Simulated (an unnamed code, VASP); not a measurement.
**Ge2MoN4 (MoGe2N4 monolayer) in two plane-wave programs**

Aim: how closely do two programs agree when they are given the same cell, functional and k mesh? Of the first pair: The structure shown is the start of the unnamed-code relaxation below; VASP solves that cell, so the two are compared at the walk's first step.

Method: plane waves, with VASP 6.6.1 beside it; PBE with D3(BJ), in the unnamed code.

### Step 1. The starting structure

The cell holds 7 atoms: 4 N, 2 Ge and 1 Mo. Its edges and angles: a = 3.020 Å, b = 3.020 Å, c = 45.209 Å, α = 90.0°, β = 90.0°, γ = 120.0°. Vacuum lies along c.

Coordinates:

```xyz
7
Lattice="3.0200 0.0000 0.0000 -1.5100 2.6154 0.0000 0.0000 0.0000 45.2091" Properties=species:S:1:pos:R:3
N     0.0000    0.0000   19.0500
N     0.0000    1.7436   21.4778
N     0.0000    1.7436   23.7313
N     0.0000    0.0000   26.1591
Ge    0.0000    1.7436   19.6378
Ge    0.0000    1.7436   25.5713
Mo    0.0000    0.0000   22.6045
```

### Step 2. The unnamed code: relaxation, PBE with D3(BJ)

The unnamed code runs on its default PAW (the set named soft_2) files.

The two programs are compared at the cell with which this relaxation starts, whose forces are those of its first step.

File input.yaml:

```yaml
crystal:
  lattice:
    - [3.02, 0.0, 0.0]
    - [-1.51, 2.6153967194, 0.0]
    - [0.0, 0.0, 45.209096681]
  atoms:
    - { symbol: "N", position: [0.0, 0.0, 0.4213753735] }
    - { symbol: Ge, position: [0.3333333333, 0.6666666667, 0.4343763881] }
    - { symbol: "N", position: [0.3333333333, 0.6666666667, 0.4750761617] }
    - { symbol: Mo, position: [0.0, 0.0, 0.5] }
    - { symbol: "N", position: [0.3333333333, 0.6666666667, 0.5249238383] }
    - { symbol: Ge, position: [0.3333333333, 0.6666666667, 0.5656236119] }
    - { symbol: "N", position: [0.0, 0.0, 0.5786246265] }
  periodic: [true, true, false]
kpoints:
  mp_grid: { grid: [12, 12, 1] }
hamiltonian:
  xc: pbe
  dispersion: d3bj
scf:
  occupations: { method: fermi_dirac, width: 0.05 }
  convergence: { dr2_threshold: 1.0e-09 }
relax:
  f_tol: 0.004
  max_steps: 90
  cell: {}
output:
  write_potential: true
  write_density: true
  volumetric_format: npy
```

Command:

```
dft run input.yaml --threads 2 --pin off --max-ram 3072MiB --backend cpu --events-out ev --progress --plain --runs-dir out
```

Numbers of over 12 decimals in the logs are rounded to 6 here.

Output:

```text
Warning: relax.cell: scf.convergence.dr2_threshold = 1e-9 eV is looser than the 2.39135404493e-10 eV advised for a relaxation that steers and ends on the stress (1e-10 eV for each atom of the cell: 7, times the square of relax.cell.stress_2d_tol = 0.05 N/m over 17.1 Å (the atoms' height at the walk's start and 5 Å past either face), 2.922e-2 GPa, over a crystal's default 0.05). What an SCF threshold leaves in a stress goes as its square root, and in the free energy as the threshold itself, and one threshold admits the most on a small cell: [figures from the program's tests cut] Set scf.convergence.dr2_threshold to 2.39135404493e-10 eV or tighter. [rest of the remark cut]
Engine: dft, aarch64-unknown-linux-gnu
Pseudopotentials: kind: paw
Pseudopotential: N, paw, valence charge 5, recommended cutoff 420 eV (normal), N.paw
Pseudopotential: Ge, paw, valence charge 14, recommended cutoff 420 eV (normal), Ge.paw
Pseudopotential: Mo, paw, valence charge 14, recommended cutoff 420 eV (normal), Mo.paw
Functional definition: PBE
  parameter kappa = 0.804
  parameter beta = 0.066725
  exchange = pbe_x(kappa = kappa, mu = beta*pi^2/3)
  correlation = pbe_c(beta = beta)
Crystal: 7 atoms, lattice volume = 357.084 Å³
Basis set: ecut = 420 eV, 6859 PW (Γ), exchange–correlation on 48×48×640 points (8 copies of the dense FFT grid, shifted against one another)
Bands: 38, of which v1, the nominal top of the filled ones, is band 31 counted from 1 (30 counted from 0)
Symmetry: 12 space group operations
Space group: P-6m2 (ITA 187), of the structure as read, at distance tolerance 7.1e-5 Å
k-points: 19 of 144 (time reversal used)
Non-local potential: N, projectors of the file, l = 0: 2, l = 1: 2, l = 2: 1
Non-local potential: Ge, projectors of the file, l = 0: 2, l = 1: 2, l = 2: 3, l = 3: 1
Non-local potential: Mo, projectors of the file, l = 0: 3, l = 1: 2, l = 2: 2, l = 3: 1
PAW form: soft (Blöchl's): semilocal exchange-correlation on the pseudo side does not see the compensation charge
PAW one-centre angular grid: N, 110 points (default); XC on 64 Gauss nodes
PAW one-centre angular grid: Ge, 590 points (default); XC on 64 Gauss nodes
PAW one-centre angular grid: Mo, 590 points (default); XC on 64 Gauss nodes
Initial density: superposition of atomic densities (neutral atoms: chi_scale 0, normalization atom), corrected by the library's trained network
Initial wavefunctions: pseudopotential atomic-orbital guess
Functional: x = pbe(κ = 0.804, μ = 0.219515), c = pbe(β = 0.066725)
SCF iter   1: F=—  HF=-15084.774214 eV  |F-HF|=—  |Δ(HF+E_count)|=         —  Δρ=3.19e-3  dr2=3.76e-2  ethr=1.77e-3  ⟨swp⟩=13.0  Hψ=4846  notcnv=0  defer=3
preconditioner: auto → Resta (q_TF=auto, 2.038 Å⁻¹)  ε∞=1.6  [insulator: Δε(μ)=0.577 eV  Ē_g=17.966 eV  σ=0.050 eV  W_gap=0.99  n_scr=28 (ndim 8)  ℏωp=14.4 eV  f_vac=0.772  D(μ)=0.01/eV (n_scr^D=0)  ε∞_Penn≈1.6  vacuum switching on, ρ_ref=2.3e-2 e/Å³]
SCF iter   2: F=—  HF=-15084.779213 eV  |F-HF|=—  |Δ(HF+E_count)|=   5.00e-3  Δρ=2.33e-3  dr2=2.99e-2  ethr=6.07e-5  ⟨swp⟩=3.9  Hψ=2167  notcnv=0  defer=31
SCF iter   3: F=—  HF=-15084.775254 eV  |F-HF|=—  |Δ(HF+E_count)|=   3.96e-3  Δρ=1.17e-3  dr2=1.91e-3  ethr=4.82e-5  ⟨swp⟩=2.9  Hψ=1206  notcnv=0  defer=31
SCF iter   4: F=—  HF=-15084.776714 eV  |F-HF|=—  |Δ(HF+E_count)|=   1.46e-3  Δρ=3.52e-4  dr2=1.80e-4  ethr=3.08e-6  ⟨swp⟩=3.8  Hψ=1732  notcnv=0  defer=31
SCF iter   5: F=—  HF=-15084.776868 eV  |F-HF|=—  |Δ(HF+E_count)|=   1.53e-4  Δρ=1.18e-4  dr2=4.51e-5  ethr=2.90e-7  ⟨swp⟩=3.5  Hψ=1768  notcnv=0  defer=31
SCF iter   6: F=—  HF=-15084.776915 eV  |F-HF|=—  |Δ(HF+E_count)|=   4.73e-5  Δρ=4.02e-5  dr2=4.51e-6  ethr=7.28e-8  ⟨swp⟩=2.9  Hψ=1262  notcnv=0  defer=31
SCF iter   7: F=—  HF=-15084.776991 eV  |F-HF|=—  |Δ(HF+E_count)|=   7.64e-5  Δρ=1.58e-5  dr2=4.22e-7  ethr=7.27e-9  ⟨swp⟩=3.4  Hψ=1507  notcnv=0  defer=31
SCF iter   8: F=—  HF=-15084.776992 eV  |F-HF|=—  |Δ(HF+E_count)|=   3.83e-7  Δρ=4.36e-6  dr2=3.59e-8  ethr=6.81e-10  ⟨swp⟩=4.0  Hψ=1684  notcnv=0  defer=31
SCF iter   9: F=—  HF=-15084.776992 eV  |F-HF|=—  |Δ(HF+E_count)|=   6.01e-8  Δρ=1.13e-6  dr2=2.09e-9  ethr=5.80e-11  ⟨swp⟩=3.3  Hψ=1518  notcnv=0  defer=31
SCF iter  10: F=-15084.776992 eV  HF=-15084.776992 eV  |F-HF|=2.47e-10  |Δ(HF+E_count)|=   1.26e-8  Δρ=2.97e-7  dr2=1.53e-10  ethr=1.61e-12  ⟨swp⟩=13.4  Hψ=6180  notcnv=0
SCF 1 converged in 10 iterations: F = -15084.776992 eV  dr2 = 1.53e-10
[...]
SCF iter   4: F=—  HF=-15085.047723 eV  |F-HF|=—  |Δ(HF+E_count)|=   1.94e-8  Δρ=3.72e-6  dr2=2.51e-8  ethr=4.28e-10  ⟨swp⟩=3.3  Hψ=1288  notcnv=0
SCF iter   5: F=—  HF=-15085.047723 eV  |F-HF|=—  |Δ(HF+E_count)|=   3.52e-9  Δρ=8.35e-7  dr2=2.00e-9  ethr=4.05e-11  ⟨swp⟩=3.3  Hψ=1476  notcnv=0
SCF iter   6: F=-15085.047723 eV  HF=-15085.047723 eV  |F-HF|=2.53e-10  |Δ(HF+E_count)|=  2.27e-10  Δρ=4.26e-7  dr2=7.57e-10  ethr=1.61e-12  ⟨swp⟩=12.7  Hψ=5965  notcnv=0
SCF 8 converged in 6 iterations: F = -15085.047723 eV  dr2 = 7.57e-10
relax step   8: F+E_penalty+E_count = -15085.04772345 eV  Δ(F+E_penalty+E_count) = -7.220e-5 eV  max|allowed force component| = 1.907e-4 eV/Å  Δτ_max = 0.0002 Å  P = +0.000 N/m  Ω = 351.615 Å³  energy of the carried Pulay correction = +6.641e-5 eV  fix = [c, alpha, beta]  reactions: c +0.000 N/m  (6 SCF iters, accepted)
iter 1 solved again at ethr=7.41e-8 eV; its pass at ethr=3.10e-3 eV (dr2=4.59e-5 eV) is discarded
SCF iter   1: F=—  HF=-15085.047513 eV  |F-HF|=—  |Δ(HF+E_count)|=         —  Δρ=1.60e-6  dr2=2.94e-9  ethr=7.41e-8  ⟨swp⟩=7.4  Hψ=9257  notcnv=0
eigensolver tolerance schedule: the retry pair's looser diagonalisation over-reported the residual by 15598.94 of it (diagonalisation noise at 0.59 of the residual, at the tolerance the schedule requests for it); recorded, not acted on — ethr = c·dr2/N_el stays at c = 1.0e-1
SCF iter   2: F=—  HF=-15085.047610 eV  |F-HF|=—  |Δ(HF+E_count)|=   9.62e-5  Δρ=9.19e-7  dr2=6.46e-9  ethr=4.75e-12  ⟨swp⟩=6.8  Hψ=3248  notcnv=0
SCF iter   3: F=-15085.047610 eV  HF=-15085.047610 eV  |F-HF|=6.51e-10  |Δ(HF+E_count)|=  7.06e-10  Δρ=5.93e-7  dr2=4.79e-10  ethr=1.61e-12  ⟨swp⟩=17.9  Hψ=7139  notcnv=0
SCF 9 converged in 3 iterations: F = -15085.047610 eV  dr2 = 4.79e-10
relax step   9: F+E_penalty+E_count = -15085.04760965 eV  Δ(F+E_penalty+E_count) = +1.138e-4 eV  max|allowed force component| = 1.752e-4 eV/Å  Δτ_max = 0.0000 Å  P = -0.001 N/m  Ω = 351.615 Å³  fix = [c, alpha, beta]  reactions: c -0.000 N/m  stress off target by 1.11e-3 N/m on what of the cell is left free  SCF on the basis re-selected at this cell (its energy is not comparable with the rows above)  (3 SCF iters)
basis re-selected at this cell: Δ(F+E_penalty+E_count) = +1.138e-4 eV, ΔP = -0.001 N/m vs the last step (what re-selecting the basis moved, of the pressure what is left beyond the Pulay correction that the steps carried, after the strain that the cell walked since its last selection, with what the two solves' SCF thresholds leave and, on support functions, any second-order correction that the steps lacked; it is no m [...]
WARN: The output density's exchange-correlation potential varies sharply where the density is thin. Do not read a vacuum level from v_tot or v_xc, or from such a field of the output density. On a cell that repeats whose density bears no net charge and no dipole along the vacuum's axis use v_es (v_loc + v_h of the components); under efield.dipole_correction with no amplitude use v_es + v_field, which holds any externa [...]
SCF converged after 3 iterations
Free energy (F): -15085.047610 eV
Harris-Foulkes:  -15085.047610 eV  (|F-HF|=6.51e-10)
Internal energy: -15085.047609 eV  (E = F + TS)
E sigma→0 (E₀):  -15085.047610 eV
Entropy (-TS):   -0.000000 eV (-0.000 meV/atom)
Fermi energy:    -5.028859 eV
--- Per-component energies (eV) ---
  E_band       = -1439.491811
  E_kinetic    = 1187.305269
  E_local      = -375377.936519  (includes V_loc(G=0)·N_el)
  E_nonlocal   = 1170.743633
  E_hartree    = 186551.201416
  E_xc         = -574.587724
  E_vxc        = -663.729767  (∫ρ·V_xc dr)
  E_paw        = -7757.290705  (= ΣΔE_a)
  E_vpaw       = -858.279109  (= ΣTr[D̂ρ^β])
  E_aug_tail   = 0.001083  (compensation charges beyond the density's cutoff)
  E_ewald      = 179717.225771
  E_disp       = -1.709835  (pairwise vdW)
  E_smearing   = -0.000000  (= −TS)
  E_closure    = 0.000000  (closes the sum)
  Σ components = -15085.047610   (vs F -15085.047610, Δ=0.00e0)
--- Forces (eV/Å), atoms counted from 1 ---
  atom   1  N     -0.00000000    -0.00000000    -0.00003796
  atom   2  Ge     0.00000000     0.00000000     0.00017516
  atom   3  N     -0.00000000    -0.00000000    -0.00010664
  atom   4  Mo    -0.00000000    -0.00000000     0.00000000
  atom   5  N     -0.00000000    -0.00000000     0.00010664
  atom   6  Ge     0.00000000     0.00000000    -0.00017516
  atom   7  N     -0.00000000    -0.00000000     0.00003796
  max |Σ_I F_I| component: 1.18e-15 eV/Å
--- 2D stress c σ (N/m, compression-positive) ---
       -0.001111       0.000000       0.000000
        0.000000      -0.001111       0.000000
        0.000000       0.000000       0.000000
  P = ½ c Tr σ = -0.0011 N/m
--- Band table (eV; the first three rows and the last of 19) ---
  k-point 0: bands = [... 27 lower, -8.1502, -8.1502, -7.5067, -5.7251, -3.4140, -3.3110, -2.8214, -2.8214, ... 3 higher]
  k-point 1: bands = [... 27 lower, -8.3992, -8.2735, -7.3661, -5.6739, -3.5205, -3.3115, -2.8087, -2.6348, ... 3 higher]
  k-point 2: bands = [... 27 lower, -8.6269, -8.5887, -7.4085, -5.9883, -3.5511, -3.2618, -2.9154, -2.1725, ... 3 higher]
  k-point 18: bands = [... 27 lower, -9.3205, -7.9143, -7.3696, -6.2574, -4.4422, -2.4002, -2.1035, -1.6448, ... 3 higher]
  the weakly bound empty levels are not read free of the cell's end (no_gap_told)
--- Relaxed structure (7 steps of the walk, 7 accepted, 2 SCFs on fresh bases) ---
  F+E_penalty+E_count = -15085.04760965 eV   max|allowed force component| = 1.752e-4 eV/Å   (the final SCF, on the basis selected at the relaxed cell)
  cell:  # Å, volume = 351.6148 Å³
    - [2.996783, 0.0, 0.0]
    - [-1.498392, 2.595290, 0.0]
    - [0.0, 0.0, 45.209096681]
  atoms:
    - { symbol: N, position: [1.057355261855499e-17, -5.1357255561990634e-17, 0.417551] }
    - { symbol: Ge, position: [0.333333, 0.666667, 0.431663] }
    - { symbol: N, position: [0.333333, 0.666667, 0.473145] }
    - { symbol: Mo, position: [1.0573552618554984e-17, -5.1357255561990634e-17, 0.500000] }
    - { symbol: N, position: [0.333333, 0.666667, 0.526855] }
    - { symbol: Ge, position: [0.333333, 0.666667, 0.568337] }
    - { symbol: N, position: [1.0573552618554984e-17, -5.1357255561990634e-17, 0.582449] }
```

It took 2.3 min on 2 threads of Arm Neoverse V1, shared host; peak memory 0.69 GiB.

[end of part 1 of 2]

[Lines on the potential files, build, host, timing and source positions are cut from VASP's logs without a mark.]

[Logs are printed without paths, hosts, clocks, repeated set-up lines and the standing remarks that a program may print on its own settings, such as how far it seeks lower states.]

[Hosts, paths, dates, database ids (printed as entryN), source tags and the programs' standing remarks are cut or masked in the printed files.]

[VASP runs that did not converge can be left out without a line of their own.]
